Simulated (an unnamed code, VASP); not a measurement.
# Cross-check of W5N (N/W(100)) between VASP and the unnamed code, part 3 of 3

One calculation is typed for both programs; each brings its own data sets. How far apart do they land? Of the first pair: The structure shown is the start of the unnamed-code relaxation below; VASP solves that cell, so the two are compared at the walk's first step.

VASP 6.6.1 and the unnamed code.

So far. Step 6 (unnamed code: relaxation, PBE): This is the run of step 2 again, met here at its other cell. Step 8 (Differences): The forces differ by 65 meV/Å r.m.s., which is 12.2 % of the r.m.s. force of 0.535 eV/Å (both taken over all components). Where the cell holds vacuum, a pressure given here is an average over it and none of the material.

## (10) VASP: single point, PBE, relaxed atoms in a fixed cell, pair 3

Level of this step: PBE, no spin polarisation; plane waves and PAW (W, N) (VASP).

The same cell, functional, mesh and smearing now go to VASP, with its own data sets.

File INCAR:

```
SYSTEM = W20N
PREC = Accurate
ENCUT = 520
EDIFF = 1E-06
NELM = 120
ISMEAR = -1
SIGMA = 0.1
LREAL = .FALSE.
ALGO = Normal
GGA = PE
NBANDS = 83
LASPH = .TRUE.
LORBIT = 11
LWAVE = .FALSE.
LCHARG = .FALSE.
ISIF = 2
LDIPOL = .TRUE.
IDIPOL = 3
DIPOL = 0.5 0.5 0.492
LVHAR = .TRUE.
GGA_COMPAT = .FALSE.
NELMDL = -8
KPAR = 4
```

File POSCAR:

```
W20N
1.0
    6.3200000000      0.0000000000      0.0000000000
    0.0000000000      6.3200000000      0.0000000000
    0.0000000000      0.0000000000     25.1098318303
W N
20 1
Direct
    0.0000000000      0.0000000000      0.3584253396
    0.2500000000      0.2500000000      0.4213488991
    0.9970291171      0.9970291171      0.4844917918
    0.2500000000      0.2500000000      0.5438032449
    0.0121000214      0.0121000214      0.6086048106
    0.0000000000      0.5000000000      0.3584253396
    0.2500000000      0.7500000000      0.4213488991
    0.9970291171      0.5029708829      0.4844917918
    0.2500000000      0.7500000000      0.5503969910
    0.0121000214      0.4878999786      0.6086048106
    0.5000000000      0.0000000000      0.3584253396
    0.7500000000      0.2500000000      0.4213488991
    0.5029708829      0.9970291171      0.4844917918
    0.7500000000      0.2500000000      0.5503969910
    0.4878999786      0.0121000214      0.6086048106
    0.5000000000      0.5000000000      0.3584253396
    0.7500000000      0.7500000000      0.4213488991
    0.5029708829      0.5029708829      0.4844917918
    0.7500000000      0.7500000000      0.5510916674
    0.4878999786      0.4878999786      0.6086048106
    0.2500000000      0.2500000000      0.6304579457
```

File KPOINTS:

```
Automatic mesh
0
Gamma
6 6 1
0 0 0
```

PAW data sets: W and N (PBE family, release 64).

On the command line:

```bash
$ mpirun -np 4 vasp_std
```

Numbers of over 12 decimals in the logs are rounded to 6 here.

Output:

```text
[banner, memory and clock lines left out]
running    4 mpi-ranks, on    1 nodes
[...]
|                                                                             |
|               ----> ADVICE to this user running VASP <----                  |
|                                                                             |
|     You have a (more or less) 'large supercell' and for larger cells it     |
|     might be more efficient to use real-space projection operators.         |
|     Therefore, try LREAL= Auto in the INCAR file.                           |
|     Mind: For very accurate calculation, you might also keep the            |
|     reciprocal projection scheme (i.e. LREAL=.FALSE.).                      |
|                                                                             |

 LDA part: xc-table for (Slater+PW92), standard interpolation
 POSCAR, INCAR and KPOINTS ok, starting setup
[...]
entering main loop
       N       E                     dE             d eps       ncg     rms          rms(c)
DAV:   1     0.691606813147E+03    0.69161E+03   -0.44774E+04  1660   0.117E+03
DAV:   2    -0.158579698970E+03   -0.85019E+03   -0.79244E+03  2368   0.253E+02
DAV:   3    -0.263737821342E+03   -0.10516E+03   -0.10141E+03  1991   0.885E+01
DAV:   4    -0.272150510522E+03   -0.84127E+01   -0.81710E+01  2752   0.207E+01
[...]
DAV:  38    -0.250892012954E+03   -0.31266E-05   -0.30073E-07  1296   0.103E-03    0.157E-03
DAV:  39    -0.250892014241E+03   -0.12870E-05   -0.90329E-08  1152   0.607E-04    0.112E-03
DAV:  40    -0.250892014625E+03   -0.38386E-06   -0.45068E-08  1136   0.457E-04
   1 F= -.25089201E+03 E0= -.25057258E+03  d E =-.638876E+00
```

Parts of OUTCAR (step 10):

```text
  Total      -27.8379044    -27.8379044    -14.0393646      0.0000000     -0.0000000      0.0000000
  in kB      -44.4702080    -44.4702080    -22.4274591      0.0000000     -0.0000000      0.0000000
  external PRESSURE =     -37.1226250 kB  Pullay stress =       0.0000000 kB

 POSITION                                       TOTAL-FORCE (eV/Angst)
 -----------------------------------------------------------------------------------
      0.00000      0.00000      9.00000         0.042402      0.042402      1.519964
      1.58000      1.58000     10.58000        -0.000000     -0.000000     -1.383056
      6.30122      6.30122     12.16551         0.001188      0.001188     -0.021631
      1.58000      1.58000     13.65481        -0.000000     -0.000000      0.018891
      0.07647      0.07647     15.28196         0.014238      0.014238     -0.268858
      0.00000      3.16000      9.00000         0.042402     -0.042402      1.519964
      1.58000      4.74000     10.58000        -0.000000     -0.000000     -1.143112
      6.30122      3.17878     12.16551         0.001188     -0.001188     -0.021631
      1.58000      4.74000     13.82038        -0.000000     -0.000000      0.121228
      0.07647      3.08353     15.28196         0.014238     -0.014238     -0.268858
      3.16000      0.00000      9.00000        -0.042402      0.042402      1.519964
      4.74000      1.58000     10.58000        -0.000000     -0.000000     -1.143112
      3.17878      6.30122     12.16551        -0.001188      0.001188     -0.021631
      4.74000      1.58000     13.82038        -0.000000     -0.000000      0.121228
[...]
-----------------------------------------------------------------------------------
    total drift:                                0.000000      0.000000      0.000048

  FREE ENERGIE OF THE ION-ELECTRON SYSTEM (eV)
  ---------------------------------------------------
  free  energy   TOTEN  =      -250.8920146246 eV

  energy  without entropy=     -250.2531390929  energy(sigma->0) =     -250.57257686

[... 3 further parts left out ...]
[key lines of the parts left out:]
E-fermi :  -0.2375
```

## (11) Comparison

What differs besides the data sets and the points named for the pairs above, as far as they apply: the data sets hold 285 valence electrons in the unnamed code (on its default PAW (the set named soft_2) files) and 125 in VASP. Total energies have different zeros and are not compared.

Compared:

```
                                   quantity  unnamed  VASP  difference
 work function, lower of the two faces (eV)    4.05  4.07       -0.02
work function, higher of the two faces (eV)    4.25  4.27       -0.02
```

Forces on 10 of the 21 atoms, those with the largest forces and the largest differences (eV/Å; atoms numbered as in POSCAR):

```
atom        unnamed x, y, z           VASP x, y, z
  W1    0.041, 0.041, 1.288    0.042, 0.042, 1.520
  W2   0.000, 0.000, -1.350   0.000, 0.000, -1.383
  W5   0.001, 0.001, -0.003   0.014, 0.014, -0.269
  W6   0.041, -0.041, 1.288   0.042, -0.042, 1.520
  W7   0.000, 0.000, -1.125   0.000, 0.000, -1.143
 W10  0.001, -0.001, -0.003  0.014, -0.014, -0.269
 W11   -0.041, 0.041, 1.288   -0.042, 0.042, 1.520
 W15  -0.001, 0.001, -0.003  -0.014, 0.014, -0.269
 W16  -0.041, -0.041, 1.288  -0.042, -0.042, 1.520
 W17   0.000, 0.000, -1.538   0.000, 0.000, -1.535
```

The forces differ by 92 meV/Å r.m.s., which is 18.0 % of the r.m.s. force of 0.511 eV/Å (both taken over all components). Where the cell holds vacuum, a pressure given here is an average over it and none of the material.

## (12) Results

```yaml
r_m_s_force_difference_single_point_pbe_start_cell_pair_1: 6.6 % of the r.m.s. force
r_m_s_force_difference_single_point_pbe_relaxed_atoms_in_a_fixed_cell_pair_2: 12 % of the r.m.s. force
r_m_s_force_difference_single_point_pbe_relaxed_atoms_in_a_fixed_cell_pair_3: 18 % of the r.m.s. force
```

What this shows: The r.m.s. force difference is 18 % of the r.m.s. force (single point, PBE, relaxed atoms in a fixed cell, pair 3), beyond the 3 % picked in this series as the mark of a large difference. The data sets hold unlike numbers of valence electrons (75 in the unnamed code and 35 in VASP and 285 in the unnamed code and 125 in VASP), so part of the differences may come from the potentials. Single point, PBE, start cell, pair 1, VASP with the data sets W_sv and N: r.m.s. force difference goes from 92 to 19 meV/Å. What causes the difference of the single point, PBE, relaxed atoms in a fixed cell, pair 2 pair stays open here. What causes the difference of the single point, PBE, relaxed atoms in a fixed cell, pair 3 pair stays open here. 1 further pair of this series is not shown here. Such differences can come from data sets, numerical settings and the points named under the comparisons, not from the functional's error against experiment.

[Lines on the potential files, build, host, timing and source positions are cut from VASP's logs without a mark.]

[Logs are printed without paths, hosts, clocks, repeated set-up lines and the standing remarks that a program may print on its own settings, such as how far it seeks lower states.]

[Hosts, paths, dates, database ids (printed as entryN), source tags and the programs' standing remarks are cut or masked in the printed files.]

[VASP runs that did not converge can be left out without a line of their own.]
